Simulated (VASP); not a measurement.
# 1T-PdTe2 monolayer and its bilayer, part 3 of 6

What are the lattice, gap and band positions of 1T-PdTe2 monolayer, and what does a second sheet change?

VASP 6.6.1, plane waves and PAW; the level of theory is named at each step.

So far. Step 3 (A second relaxation): The start already met the threshold, so nothing moved. Step 4 (Vacuum level and density of states): The vacuum level lies 4.66 eV above the highest filled level at the upper face; both faces agree, as the slab has next to no dipole.

**5. The slab in a field, field -0.1**

Level of this step: optB86b-vdW; plane waves and PAW (Pd, Te) (VASP).

A field across the slab, with the atoms held, gives the electronic response: the dipole changes linearly with the field, and the energy has a linear term from the slab's own dipole and a quadratic one from its polarisability.

INCAR

```
SYSTEM = Te2Pd
PREC = Normal
ENCUT = 350
EDIFF = 1E-06
NELM = 120
ISMEAR = 0
SIGMA = 0.03
LREAL = .FALSE.
ALGO = Fast
GGA = MK
AGGAC = 0
LUSE_VDW = .TRUE.
PARAM1 = 0.1234
PARAM2 = 1
LASPH = .TRUE.
NBANDS = 17
LORBIT = 11
LWAVE = .FALSE.
LCHARG = .FALSE.
KPAR = 4
IDIPOL = 3
LDIPOL = .TRUE.
DIPOL = 0.5 0.5 0.5
EFIELD = -0.1
```

POSCAR

```
Te2Pd
1.0
    3.9694451875      0.0000000000      0.0000000000
   -1.9847225937      3.4376403713      0.0000000000
    0.0000000000      0.0000000000     22.0000000000
Pd Te
1 2
Direct
    0.0000000000      0.0000000000      0.5000000000
    0.3333333333      0.6666666667      0.4360702510
    0.6666666667      0.3333333333      0.5639297490
```

KPOINTS

```
Automatic mesh
0
Gamma
9 9 1
0 0 0
```

Potentials, in the order of the species: Pd and Te (PBE family, release 64).

On the command line:

```console
> mpirun -np 4 vasp_std
```

Log:

```text
[... set-up lines as in an earlier step ...]
 entering main loop
       N       E                     dE             d eps       ncg     rms          rms(c)
DAV:   1     0.137692986186E+03    0.13769E+03   -0.58711E+03   408   0.683E+02
DAV:   2     0.524225858789E+01   -0.13245E+03   -0.12682E+03   609   0.145E+02
DAV:   3    -0.557228465405E+01   -0.10815E+02   -0.10640E+02   461   0.510E+01
DAV:   4    -0.582327262323E+01   -0.25099E+00   -0.25088E+00   645   0.867E+00
DAV:   5    -0.582555577400E+01   -0.22832E-02   -0.22831E-02   604   0.808E-01    0.996E+00
RMM:   6    -0.562996970293E+01    0.19559E+00   -0.19820E+00   458   0.909E+00    0.618E+00
RMM:   7    -0.554214106866E+01    0.87829E-01   -0.85153E-01   427   0.563E+00    0.336E+00
RMM:   8    -0.543419128505E+01    0.10795E+00   -0.24633E-01   477   0.357E+00    0.268E-01
RMM:   9    -0.543507990050E+01   -0.88862E-03   -0.16706E-02   504   0.720E-01    0.203E-01
RMM:  10    -0.543479421266E+01    0.28569E-03   -0.24728E-03   516   0.284E-01    0.114E-01
RMM:  11    -0.543451281735E+01    0.28140E-03   -0.10531E-03   501   0.217E-01    0.527E-02
RMM:  12    -0.543425835769E+01    0.25446E-03   -0.35759E-04   533   0.118E-01    0.261E-02
RMM:  13    -0.543398472743E+01    0.27363E-03   -0.10530E-04   522   0.480E-02    0.125E-02
RMM:  14    -0.543391463101E+01    0.70096E-04   -0.23537E-05   526   0.260E-02    0.615E-03
RMM:  15    -0.543385673061E+01    0.57900E-04   -0.16141E-05   465   0.202E-02    0.546E-03
RMM:  16    -0.543388228150E+01   -0.25551E-04   -0.49855E-06   404   0.102E-02    0.345E-03
RMM:  17    -0.543395717473E+01   -0.74893E-04   -0.14526E-05   437   0.119E-02    0.939E-04
RMM:  18    -0.543396472537E+01   -0.75506E-05   -0.16862E-06   382   0.564E-03    0.857E-04
RMM:  19    -0.543396710994E+01   -0.23846E-05   -0.32115E-07   342   0.394E-03    0.440E-04
RMM:  20    -0.543396803610E+01   -0.92617E-06   -0.20850E-07   322   0.294E-03
   1 F= -.54339680E+01 E0= -.54339631E+01  d E =-.989266E-05
```

Run time: 39 s. Hardware: 4 MPI ranks of Intel Xeon 6975P-C (Granite Rapids), shared host; peak memory 1.6 GiB; 2.4 min of CPU time.

Parts of OUTCAR (step 5):

```text
   NELECT =      22.0000    total number of electrons

 dipolmoment           0.000000      0.000000     -0.042590 electrons x Angstroem

 E-fermi :  -1.4720

 k-point     1 :       0.0000    0.0000    0.0000
  band No.  band energies     occupation
    ...
      7      -5.1561      2.00000
      8      -3.7055      2.00000
      9      -2.4488      2.00000
     10      -1.5355      1.99725
     11      -1.5355      1.99725
     12       0.1303      0.00000
     13       0.1303      0.00000
     14       1.7130      0.00000
     15       2.1996      0.00000
     16       2.7989      0.00000
    ...

Total vdW correction in eV:      4.9179415

  Total        0.0001403      0.0001403     -0.1067298      0.0000000      0.0000000      0.0000000
  in kB        0.0007488      0.0007488     -0.5696175      0.0000000      0.0000000      0.0000000
  external PRESSURE =      -0.1893733 kB  Pullay stress =       0.0000000 kB

 POSITION                                       TOTAL-FORCE (eV/Angst)
 -----------------------------------------------------------------------------------
      0.00000      0.00000     11.00000         0.000000      0.000000     -0.003845
     -0.00000      2.29176      9.59355        -0.000000     -0.000000      0.000260
      1.98472      1.14588     12.40645        -0.000000     -0.000000      0.003584
 -----------------------------------------------------------------------------------
    total drift:                               -0.000000     -0.000001      0.000017

  FREE ENERGIE OF THE ION-ELECTRON SYSTEM (eV)
  ---------------------------------------------------
  free  energy   TOTEN  =        -5.4339680361 eV

  energy  without entropy=       -5.4339581434  energy(sigma->0) =       -5.43396309

Total vdW correction in eV:      4.9179391

 vacuum level on the upper side and lower side of the slab         3.721         2.235

[... 8 parts as in an earlier step ...]

[... 9 further parts left out ...]
```

The gap is read on the k-mesh alone, so it is an upper bound where the band edges lie off the mesh.

This step gave:

```
free energy (TOTEN)            : -5.434 eV
Fermi energy                   : -1.472 eV
dipole moment                  : 0, 0, -0.04259 e·Å
gap on the k-mesh              : 0.1339 eV
least direct gap on the k-mesh : 0.6998 eV
```

VASP counts the dipole in electrons times Å, so a positive number points the physical dipole along −c. A positive EFIELD is likewise a physical field along −c.

Energy at zero smearing: -5.43396 eV.

**6. The slab in a field, field 0.1**

INCAR: that of step 5 with these lines changed.

```diff
@@ -23,2 +23,2 @@
 DIPOL = 0.5 0.5 0.5
-EFIELD = -0.1
+EFIELD = 0.1
```

POSCAR is that of step 5.

KPOINTS is that of step 5.

On the command line:

```console
> mpirun -np 4 vasp_std
```

Log:

```text
[... set-up lines as in an earlier step ...]
 entering main loop
       N       E                     dE             d eps       ncg     rms          rms(c)
DAV:   1     0.137587903614E+03    0.13759E+03   -0.58751E+03   408   0.683E+02
DAV:   2     0.535745741158E+01   -0.13223E+03   -0.12592E+03   594   0.146E+02
DAV:   3    -0.555506101505E+01   -0.10913E+02   -0.10738E+02   450   0.510E+01
DAV:   4    -0.582284875396E+01   -0.26779E+00   -0.26766E+00   643   0.889E+00
[...]
RMM:  18    -0.543396459889E+01   -0.70649E-05   -0.16065E-06   381   0.546E-03    0.922E-04
RMM:  19    -0.543396708830E+01   -0.24894E-05   -0.32819E-07   346   0.402E-03    0.465E-04
RMM:  20    -0.543396804828E+01   -0.95998E-06   -0.21158E-07   318   0.300E-03
   1 F= -.54339680E+01 E0= -.54339631E+01  d E =-.989250E-05
```

Elapsed: 40 s, on 4 MPI ranks; peak memory 1.6 GiB; 2.4 min of CPU time.

Parts of OUTCAR (step 6):

```text
  Total        0.0001918      0.0001918     -0.1066952      0.0000000      0.0000000     -0.0000000
  in kB        0.0010236      0.0010236     -0.5694331      0.0000000      0.0000000     -0.0000000
  external PRESSURE =      -0.1891286 kB  Pullay stress =       0.0000000 kB

 POSITION                                       TOTAL-FORCE (eV/Angst)
 -----------------------------------------------------------------------------------
      0.00000      0.00000     11.00000         0.000000     -0.000000      0.003846
     -0.00000      2.29176      9.59355        -0.000000      0.000000     -0.003584
      1.98472      1.14588     12.40645         0.000000      0.000000     -0.000262
 -----------------------------------------------------------------------------------
    total drift:                                0.000000      0.000002     -0.000020

  FREE ENERGIE OF THE ION-ELECTRON SYSTEM (eV)
  ---------------------------------------------------
  free  energy   TOTEN  =        -5.4339680483 eV

  energy  without entropy=       -5.4339581558  energy(sigma->0) =       -5.43396310

[... 2 parts as in an earlier step ...]

[... 1 further part left out ...]
[key lines of the parts left out:]
E-fermi :  -1.4720
```

This step gave:

| Quantity | Value |
| --- | --- |
| dipole moment | 0, 0, 0.04259 e·Å |

Energy at zero smearing: -5.43396 eV.

**7. With spin-orbit coupling**

This step: optB86b-vdW, spin-orbit coupling; plane waves and PAW (Pd, Te) (VASP 6.6.1).

For heavy elements spin-orbit coupling shifts the highest filled levels.

INCAR: that of step 6 with these lines changed.

```diff
@@ -15,4 +15,8 @@
 LASPH = .TRUE.
-NBANDS = 17
-LORBIT = 11
+LNONCOLLINEAR = .TRUE.
+MAGMOM = 0 0 0 0 0 0 0 0 0
+NBANDS = 34
+GGA_COMPAT = .FALSE.
+LSORBIT = .TRUE.
+LMAXMIX = 4
 LWAVE = .FALSE.
@@ -23,2 +27 @@
 DIPOL = 0.5 0.5 0.5
-EFIELD = 0.1
```

POSCAR is that of step 6.

KPOINTS is that of step 6.

KPOINTS_OPT

```
Line mode
14
Line-mode
Reciprocal
  0.00000000   0.00000000   0.00000000 GAMMA
  0.50000000   0.00000000   0.00000000 M

  0.50000000   0.00000000   0.00000000 M
  0.33333333   0.33333333   0.00000000 K

  0.33333333   0.33333333   0.00000000 K
  0.00000000   0.00000000   0.00000000 GAMMA
```

On the command line:

```console
> mpirun -np 4 vasp_ncl
```

Log:

```text
[... set-up lines as in an earlier step ...]
 entering main loop
       N       E                     dE             d eps       ncg     rms          rms(c)
DAV:   1     0.140441291287E+03    0.14044E+03   -0.55376E+03   816   0.680E+02
DAV:   2     0.841472588265E+01   -0.13203E+03   -0.12274E+03  1190   0.150E+02
DAV:   3    -0.567040937894E+01   -0.14085E+02   -0.13859E+02   966   0.551E+01
DAV:   4    -0.604157788653E+01   -0.37117E+00   -0.37063E+00  1102   0.101E+01
DAV:   5    -0.604884802038E+01   -0.72701E-02   -0.72692E-02  1060   0.163E+00    0.106E+01
RMM:   6    -0.587384848999E+01    0.17500E+00   -0.19474E+00   819   0.907E+00    0.661E+00
RMM:   7    -0.574785462435E+01    0.12599E+00   -0.67229E-01   863   0.514E+00    0.367E+00
RMM:   8    -0.568819481608E+01    0.59660E-01   -0.16662E-01   972   0.295E+00    0.348E-01
RMM:   9    -0.568925375888E+01   -0.10589E-02   -0.12737E-02  1010   0.630E-01    0.214E-01
RMM:  10    -0.568922186900E+01    0.31890E-04   -0.16177E-03  1015   0.244E-01    0.110E-01
RMM:  11    -0.568890849841E+01    0.31337E-03   -0.86927E-04   997   0.188E-01    0.417E-02
RMM:  12    -0.568874063637E+01    0.16786E-03   -0.19057E-04  1112   0.816E-02    0.222E-02
RMM:  13    -0.568847693461E+01    0.26370E-03   -0.72553E-05  1034   0.456E-02    0.178E-02
RMM:  14    -0.568832345634E+01    0.15348E-03   -0.27901E-05  1041   0.248E-02    0.612E-03
RMM:  15    -0.568834284037E+01   -0.19384E-04   -0.10553E-05   985   0.140E-02    0.615E-03
RMM:  16    -0.568845054005E+01   -0.10770E-03   -0.11250E-05   929   0.124E-02    0.276E-03
RMM:  17    -0.568850258186E+01   -0.52042E-04   -0.79155E-06   934   0.860E-03    0.214E-03
RMM:  18    -0.568851471596E+01   -0.12134E-04   -0.29851E-06   852   0.703E-03    0.109E-03
RMM:  19    -0.568851466227E+01    0.53690E-07   -0.30144E-07   719   0.277E-03
   1 F= -.56885147E+01 E0= -.56880334E+01  d E =-.962546E-03  mag=     0.0000    -0.0000     0.0000
 Start KPOINTS_OPT (optional k-point list driver)
k-point batch [1-12\42]
       N       E                     dE             ncg
DAV:   1     0.267360808997E+02   -0.21934E+04      832
DAV:   2    -0.145348041506E+04   -0.14802E+04     1114
DAV:   3    -0.163435260850E+04   -0.18087E+03     1008
DAV:   4    -0.163978189333E+04   -0.54293E+01     1028
DAV:   5    -0.163990462575E+04   -0.12273E+00     1108
DAV:   6    -0.163990832769E+04   -0.37019E-02     1088
DAV:   7    -0.163990850353E+04   -0.17585E-03     1168
DAV:   8    -0.163990851037E+04   -0.68356E-05      960
DAV:   9    -0.163990851072E+04   -0.34754E-06      710
[...]
k-point batch [37-42\42]
       N       E                     dE             ncg
DAV:   1     0.249145685641E+04   -0.29120E+03      408
DAV:   2     0.177661285779E+04   -0.71484E+03      494
DAV:   3     0.167657913164E+04   -0.10003E+03      560
DAV:   4     0.167349242938E+04   -0.30867E+01      480
DAV:   5     0.167341335190E+04   -0.79077E-01      580
DAV:   6     0.167341113240E+04   -0.22195E-02      526
DAV:   7     0.167341101935E+04   -0.11305E-03      618
DAV:   8     0.167341101418E+04   -0.51680E-05      526
DAV:   9     0.167341101393E+04   -0.24603E-06      392
```

It took 96 s on 4 MPI ranks; peak memory 2.8 GiB.

OUTCAR, selected parts (step 7):

```text
   k-points           NKPTS =     12   k-points in BZ     NKDIM =     12   number of bands    NBANDS=     34

   NELECT =      22.0000    total number of electrons

 dipolmoment           0.000000      0.000000     -0.000000 electrons x Angstroem

 E-fermi :  -1.4044

 k-point     1 :       0.0000    0.0000    0.0000
  band No.  band energies     occupation
    ...
     16      -3.6810      1.00000
     17      -2.6913      1.00000
     18      -2.6913      1.00000
     19      -1.6876      1.00000
     20      -1.6876      1.00000
     21      -1.1850      0.00000
     22      -1.1850      0.00000
     23      -0.0925      0.00000
     24      -0.0925      0.00000
     25       0.3614      0.00000
    ...

Total vdW correction in eV:      4.9201499

  Total        0.0557366      0.0557366      0.0363186      0.0000000      0.0000000      0.0000000
  in kB        0.2974668      0.2974668      0.1938324      0.0000000      0.0000000      0.0000000
  external PRESSURE =       0.2629220 kB  Pullay stress =       0.0000000 kB

 POSITION                                       TOTAL-FORCE (eV/Angst)
 -----------------------------------------------------------------------------------
      0.00000      0.00000     11.00000         0.000000      0.000000      0.000000
     -0.00000      2.29176      9.59355        -0.000000      0.000000     -0.051825
      1.98472      1.14588     12.40645         0.000000     -0.000000      0.051825
 -----------------------------------------------------------------------------------
    total drift:                               -0.000000     -0.000000      0.000000

  FREE ENERGIE OF THE ION-ELECTRON SYSTEM (eV)
  ---------------------------------------------------
  free  energy   TOTEN  =        -5.6885146623 eV

  energy  without entropy=       -5.6875521165  energy(sigma->0) =       -5.68803339

Total vdW correction in eV:      4.9201951

 vacuum level on the upper side and lower side of the slab         3.089         3.089

 Spin-Orbit-Coupling matrix elements
 Ion:    1  E_soc:     -0.0587098
 Ion:    2  E_soc:     -0.2272474
 Ion:    3  E_soc:     -0.2272474

[... 7 parts as in an earlier step ...]

[... 8 further parts left out ...]
```

Numbers from this step:

* electronic cycles: 19
* free energy (TOTEN): -5.689 eV
* energy at zero smearing: -5.688 eV
* Fermi energy: -1.404 eV
* metallic: yes
* dipole moment: 0, 0, 0 e·Å

On-site spin-orbit energy by atom:

| atom | on-site spin-orbit energy (eV) |
| --- | --- |
| Pd1 | -0.059 |
| Te2 | -0.227 |
| Te3 | -0.227 |

The electronic bands at the labelled points (eV, zero at the Fermi level; # counts the bands kept):

| point | #15 | #16 | #17 | #18 | #19 | #20 | #21 | #22 |
| --- | --- | --- | --- | --- | --- | --- | --- | --- |
| Γ | -0.28 | -0.28 | 0.22 | 0.22 | 1.31 | 1.31 | 1.77 | 1.77 |
| 0.46 of the way | -1.08 | -1.08 | -0.56 | -0.56 | 0.03 | 0.03 | 1.31 | 1.31 |
| M | -2.34 | -2.34 | -1.78 | -1.78 | 0.76 | 0.76 | 1.34 | 1.34 |
| 0.54 of the way | -2.13 | -2.13 | -1.90 | -1.90 | 0.34 | 0.34 | 0.75 | 0.75 |
| K | -2.25 | -2.25 | -2.16 | -2.16 | 0.26 | 0.26 | 0.39 | 0.39 |
| 0.54 of the way | -1.59 | -1.59 | -0.64 | -0.64 | 0.43 | 0.43 | 0.65 | 0.65 |
| Γ | -0.28 | -0.28 | 0.22 | 0.22 | 1.31 | 1.31 | 1.77 | 1.77 |

Force by atom:

| atom | x (eV/Å) | y (eV/Å) | z (eV/Å) | size |
| --- | --- | --- | --- | --- |
| Pd1 | 0.0000 | 0.0000 | 0.0000 | 0.0000 |
| Te2 | 0.0000 | 0.0000 | -0.0518 | 0.0518 |
| Te3 | 0.0000 | 0.0000 | 0.0518 | 0.0518 |

Of the bands kept, 2 cross the Fermi level on this path (spinor bands, one electron each).

[end of part 3 of 6]

[Lines on the potential files, build, host, timing and source positions are cut from VASP's logs without a mark.]

[Logs are printed without paths, hosts, clocks, repeated set-up lines and the standing remarks that a program may print on its own settings, such as how far it seeks lower states.]

[Hosts, paths, dates, database ids (printed as entryN), source tags and the programs' standing remarks are cut or masked in the printed files.]

[Runs that stopped without an error message from VASP are left out.]

[In band tables of VASP the shares of atoms and orbitals are scaled to a sum of 1 inside the atoms' spheres.]
